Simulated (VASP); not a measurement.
Crystal: RuF2.

```
Ru F
1.0
     0.00000    2.40874    2.40874
     2.40874    0.00000    2.40874
     2.40874    2.40874    0.00000
Ru F
1 2
Direct
  0.00000 0.00000 0.00000
  0.25000 0.25000 0.25000
  0.75000 0.75000 0.75000
```

The cell comes from a database or a generator and needn't be the stable form of this composition.

Base run:

| Item | Value |
| --- | --- |
| Program | VASP 6.6.1 |
| Functional | LDA |
| Potentials or basis | VASP PAW LDA potentials, release 64 (Ru_pv, F) |
| Cutoff | 520 eV |
| k mesh | 7 × 7 × 7 |
| Occupations | gaussian, width 0.05 eV |
| Spin | collinear spin, random start |
| Starting moments | [-0.05, 0.0, 0.0] μB |
| Hubbard terms | Ru d U = 3 eV |

Its results: band gap on the k mesh none (metal or under the smearing width); pressure 44.4 GPa; net moment 0.00 μB per cell.

Question: The run is repeated on the same cell with these changes: hubbard terms from Ru d U = 3 eV to Ru d U = 6 eV; moments at the start from [-0.05, 0.0, 0.0] to [-0.01, 0.0, 0.0]. What comes out?

Answer: Band gap on the k mesh none (metal or under the smearing width); pressure 45.6 GPa; net moment 0.00 μB per cell.

Caveats: the pressure on the cell as given is tens of GPa.

Not every run made on this cell is shown here.

Cost: of two timed runs behind this (LDA+U single point; inputs of 3 atoms), the shorter took 45 s of wall time and the longer 53 s, on one MPI rank of Intel Xeon Platinum 8259CL (Skylake/Cascade Lake). Launch command: `mpirun -np 1 vasp_std > vasp.out`. The hosts were shared, so the times are rough.
